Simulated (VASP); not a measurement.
Here is a VASP 6.6.1 calculation.

The input INCAR:

```
PREC = Accurate
ENCUT = 400
EDIFF = 1E-6
ISMEAR = 0
SIGMA = 0.02
LREAL = F
LASPH = T
NELM = 80
ALGO = Normal
ISIF = 2
LWAVE = F
LCHARG = F
GGA = PE
NBANDS = 206
NELECT = 332
```

File KPOINTS:

```
regular mesh
0
Gamma
  2 2 1
```

File POSCAR:

```
Si37PO30
1.0
    7.6799969400      0.0000352300      0.0068515500
    0.0000352300      7.6795939000     -0.0789777700
    0.0173134200     -3.8655216700     19.4891854700
P Si O
1 37 30
Direct
    0.0188501800      0.2915567000      0.1225097000
    0.3279103400      0.2377303700      0.0250998800
    0.1709329600      0.7659116300      0.0197232600
    0.7291293000      0.2427706800      0.0057920900
    0.7856863000      0.7178535700      0.0081065800
    0.2509378100      0.5132896600      0.9386390900
    0.2465874400      0.0236059800      0.9273508900
    0.7487396100      0.4489364500      0.9321915400
    0.7650480600      0.9534853100      0.9405056400
    0.4984759300      0.4477038600      0.8653605300
    0.5071008600      0.9281282700      0.8694787800
    0.0017974500      0.4352757100      0.8652516800
    0.9954331200      0.9628122600      0.8583371900
    0.5029286600      0.6523039100      0.7915390500
    0.4924134600      0.1528522900      0.8010983400
    0.0050920500      0.6621046600      0.7992778300
    0.9892001300      0.1624827800      0.7852228900
    0.7604855800      0.6277524900      0.7251655300
    0.7288522800      0.1167650800      0.7226381300
    0.2454119600      0.6086149200      0.7247152700
    0.2545963700      0.1212912900      0.7240824600
    0.7465224200      0.8297287800      0.6480352900
    0.7462061500      0.3389420000      0.6591803800
    0.2479007600      0.8311261300      0.6604795200
    0.2520428100      0.3252213800      0.6474985800
    0.0125601000      0.8399046100      0.5864904600
    0.9850316200      0.2504935000      0.5864928300
    0.4824693800      0.7509492700      0.5856434300
    0.5138718300      0.3425979000      0.5840237600
    0.4868627000      0.7996969600      0.1216325200
    0.2476097000      0.5956491500      0.2108289500
    0.7481342100      0.0934448800      0.2077964900
    0.4991337900      0.3903045700      0.2971805800
    0.9979728400      0.8937148400      0.2975111900
    0.7485980600      0.6881079700      0.3853394100
    0.2482435300      0.1892618800      0.3854156600
    0.9993615200      0.4858237500      0.4733142700
    0.4979832900      0.9866406900      0.4729106700
    0.2759761700      0.4331614000      0.0109652900
    0.1282349700      0.9232121200      0.9795560200
    0.0843556000      0.4819673500      0.1692678500
    0.9085816600      0.1639267400      0.1646199200
    0.5880144000      0.9754037200      0.1654290200
    0.4103321900      0.6630906200      0.1680304300
    0.3426235500      0.4646694600      0.2548980900
    0.1541342100      0.7752197800      0.2543496700
    0.8448575400      0.9651497500      0.2526513100
    0.6510236800      0.2706393900      0.2515511100
    0.5965621600      0.5670839100      0.3411227100
    0.4046592900      0.2589216400      0.3416247800
    0.0925126200      0.0722371700      0.3417713100
    0.9021812800      0.7627191300      0.3417125900
    0.8412058900      0.5500745800      0.4283865600
    0.6543419100      0.8714785900      0.4279141600
    0.3385347800      0.0497878000      0.4283642400
    0.1577529800      0.3748262100      0.4280076600
    0.2035168300      0.2035857500      0.0891076300
    0.8830767900      0.3204993900      0.0622113200
    0.6317370500      0.7082239900      0.0653264900
    0.3147122200      0.8438503600      0.0793489100
    0.5365273900      0.2407143200      0.0457807200
    0.9760977400      0.7283683500      0.0498773600
    0.0631764200      0.6732325100      0.5221250300
    0.9357747800      0.3495961000      0.5221137900
    0.9998354000      0.0302031300      0.5580078900
    0.5657627600      0.1748044100      0.5201849300
    0.4320439400      0.8547804400      0.5229086700
    0.4955657800      0.5314481400      0.5549410500
```

Potentials or basis: VASP PAW PBE potentials, release 64 (P, Si, O).

Command:

```bash
$ cat potpaw_PBE.64/P/POTCAR potpaw_PBE.64/Si/POTCAR potpaw_PBE.64/O/POTCAR > POTCAR
$ mpirun -np 1 vasp_std > vasp.out
```

Q: Predict the largest force.

A: 4.959 eV/Å.

Q: Estimate the band gap on the k mesh.

A: 0.64 eV, direct.

Forces in eV/Å, atoms in the order of the input:
```
P   -0.107  0.142 -0.672
Si   1.225  0.680 -2.147
Si   0.020 -0.168 -0.490
Si  -1.427 -0.590 -1.735
Si  -0.083  0.065 -0.350
Si  -0.063  0.252 -0.337
Si   0.103 -0.032 -0.102
Si   0.091  0.112  0.093
Si   0.061 -0.043  0.054
Si  -0.083 -0.078  0.030
Si  -0.029  0.117  0.060
Si   0.056 -0.031 -0.006
Si  -0.030  0.084 -0.052
Si   0.041 -0.010 -0.004
Si  -0.013  0.009 -0.008
Si   0.003 -0.017  0.025
Si  -0.009 -0.011 -0.005
Si  -0.009  0.025 -0.022
Si   0.022  0.006 -0.021
Si  -0.012 -0.012 -0.006
Si   0.000 -0.001 -0.011
Si  -0.014  0.005  0.025
Si  -0.004 -0.011  0.036
Si   0.003  0.014  0.029
Si   0.008 -0.005  0.028
Si   0.029  0.005 -0.095
Si  -0.021 -0.007 -0.097
Si  -0.016 -0.013 -0.094
Si   0.022  0.016 -0.102
Si   0.082 -0.051 -0.471
Si   1.961  1.017  1.470
Si  -1.862 -0.983  1.517
Si   0.031  0.007  0.903
Si  -0.031  0.032  0.989
Si  -0.059  0.001  0.547
Si   0.052  0.005  0.543
Si  -0.006  0.009  0.146
Si   0.001  0.002  0.125
O   -0.058 -0.522  0.696
O   -0.090  0.033  0.289
O   -2.290 -2.739 -2.191
O    2.836  2.535 -2.095
O    0.340  0.302  0.070
O   -0.352 -0.284  0.065
O   -0.531  0.216 -0.610
O    0.077 -0.547 -0.655
O   -0.086  0.489 -0.648
O    0.510 -0.230 -0.596
O   -0.163 -0.193 -0.364
O    0.157  0.184 -0.370
O   -0.171 -0.197 -0.398
O    0.180  0.187 -0.402
O   -0.062  0.091 -0.176
O    0.076 -0.102 -0.163
O   -0.076  0.094 -0.168
O    0.061 -0.099 -0.173
O   -3.530  0.282  2.711
O    3.370 -0.168  3.633
O   -0.152 -0.020  0.316
O    0.066  0.159  0.309
O   -0.107  0.027  0.460
O    0.061 -0.042  0.303
O   -0.023  0.027  0.049
O    0.021 -0.029  0.049
O    0.006  0.005  0.077
O   -0.020  0.030  0.062
O    0.020 -0.026  0.054
O    0.000 -0.005  0.072
```

Caveat: the cell is charged against a uniform background, so pressure and absolute levels hang on convention.

Run time: the PBE single point behind this (68 atoms in its input) took 38 min of wall time on one MPI rank of Intel Xeon Platinum 8259CL (Skylake/Cascade Lake). The host was shared with other jobs, which can slow a run.
